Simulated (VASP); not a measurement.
# AlRh (Pm-3m) in VASP: a series of runs, part 2 of 2

VASP 6.6.1. The steps go on from the part before.

## 3. Single point, PBEsol

File INCAR:

```
PREC = Accurate
ENCUT = 500
EDIFF = 1E-6
ISMEAR = 0
SIGMA = 0.1
LREAL = False
LASPH = True
NELM = 120
ALGO = Normal
ISIF = 2
LWAVE = False
LCHARG = True
GGA = PS
LELF = True
LVHAR = True
NBANDS = 16
GGA_COMPAT = False
```

File KPOINTS:

```
Automatic mesh
0
Gamma
  14 14 14
```

File POSCAR:

```
AlRh
1.0
    2.9714784204      0.0000000000      0.0000000000
    0.0000000000      2.9714784204      0.0000000000
    0.0000000000      0.0000000000      2.9714784204
Rh Al
1 1
Direct
    0.0000000000      0.0000000000      0.0000000000
    0.5000000000      0.5000000000      0.5000000000
```

Potentials or basis: VASP PAW PBE potentials, release 64 (Rh_pv, Al).

Launch:

```console
cat potpaw_PBE.64/Rh_pv/POTCAR potpaw_PBE.64/Al/POTCAR > POTCAR
mpirun -np 1 vasp_std > vasp.out
```

OUTCAR:

```text
PREC = Accurate
   ENCUT = 500
   EDIFF = 1E-6
   ISMEAR = 0
   LREAL = False
   LASPH = True
   NELM = 120
   ISIF = 2
   GGA = PS

 ion  position               nearest neighbor table
   1  0.000  0.000  0.000-   2 2.57   2 2.57   2 2.57   2 2.57   2 2.57   2 2.57   2 2.57   2 2.57

   2  0.500  0.500  0.500-   1 2.57   1 2.57   1 2.57   1 2.57   1 2.57   1 2.57   1 2.57   1 2.57

  LATTYP: Found a simple cubic cell.
 ALAT       =     2.9714784204

  Lattice vectors:

[... 644 lines left out ...]
------------------------ aborting loop because EDIFF is reached ----------------------------------------

  FORCE on cell =-STRESS in cart. coord.  units (eV):
  Direction    XX          YY          ZZ          XY          YZ          ZX
  --------------------------------------------------------------------------------------
  -------------------------------------------------------------------------------------
  Total        0.0281127      0.0281127      0.0281127     -0.0000000      0.0000000     -0.0000000
  in kB        1.7167066      1.7167066      1.7167066     -0.0000000      0.0000000     -0.0000000
  external PRESSURE =       1.7167066 kB  Pullay stress =       0.0000000 kB

 VOLUME and BASIS-vectors are now :
 -----------------------------------------------------------------------------
  energy-cutoff  :      500.00
  volume of cell :       26.24
      direct lattice vectors                 reciprocal lattice vectors
     2.971478420  0.000000000  0.000000000     0.336532816  0.000000000  0.000000000
     0.000000000  2.971478420  0.000000000     0.000000000  0.336532816  0.000000000
     0.000000000  0.000000000  2.971478420     0.000000000  0.000000000  0.336532816

 POSITION                                       TOTAL-FORCE (eV/Angst)
 -----------------------------------------------------------------------------------
      0.00000      0.00000      0.00000         0.000000      0.000000      0.000000
      1.48574      1.48574      1.48574         0.000000      0.000000      0.000000
 -----------------------------------------------------------------------------------
    total drift:                                0.000000      0.000000      0.000000

  FREE ENERGIE OF THE ION-ELECTRON SYSTEM (eV)
  ---------------------------------------------------
  free  energy   TOTEN  =       -14.4120588071 eV

  energy  without entropy=      -14.4107365907  energy(sigma->0) =      -14.41139770
```

OSZICAR:

```text
N       E                     dE             d eps       ncg     rms          rms(c)
DAV:   1     0.128445467502E+03    0.12845E+03   -0.10112E+04  3896   0.109E+03
DAV:   2    -0.129048456385E+02   -0.14135E+03   -0.13573E+03  4552   0.315E+02
DAV:   3    -0.150490218140E+02   -0.21442E+01   -0.21418E+01  4552   0.414E+01
DAV:   4    -0.150650432610E+02   -0.16021E-01   -0.16021E-01  4744   0.376E+00
DAV:   5    -0.150653204155E+02   -0.27715E-03   -0.27715E-03  4672   0.480E-01    0.112E+01
DAV:   6    -0.145478234450E+02    0.51750E+00   -0.24892E+00  4024   0.183E+01    0.255E+00
DAV:   7    -0.144337893377E+02    0.11403E+00   -0.27327E-01  4040   0.639E+00    0.212E+00
DAV:   8    -0.144124741474E+02    0.21315E-01   -0.19992E-02  4584   0.110E+00    0.253E-01
DAV:   9    -0.144120825587E+02    0.39159E-03   -0.43310E-04  5032   0.146E-01    0.138E-01
DAV:  10    -0.144120611173E+02    0.21441E-04   -0.35519E-05  4624   0.687E-02    0.826E-03
DAV:  11    -0.144120593114E+02    0.18059E-05   -0.24095E-06  3952   0.187E-02    0.509E-03
DAV:  12    -0.144120588071E+02    0.50429E-06   -0.87222E-08  2296   0.332E-03
   1 F= -.14412059E+02 E0= -.14411398E+02  d E =-.132222E-02
```

It used 22 s of CPU time on 1 thread of Intel Xeon 8481C, with other jobs on the host.

Results:

```
Free energy            : -14.4121 eV
Pressure               : 0.2 GPa
Band gap on the k mesh : zero (bands 9 and 10 overlap by 2.55 eV)
```

Caveat: the PAW data sets were made with another functional, which shifts forces and pressure a little.
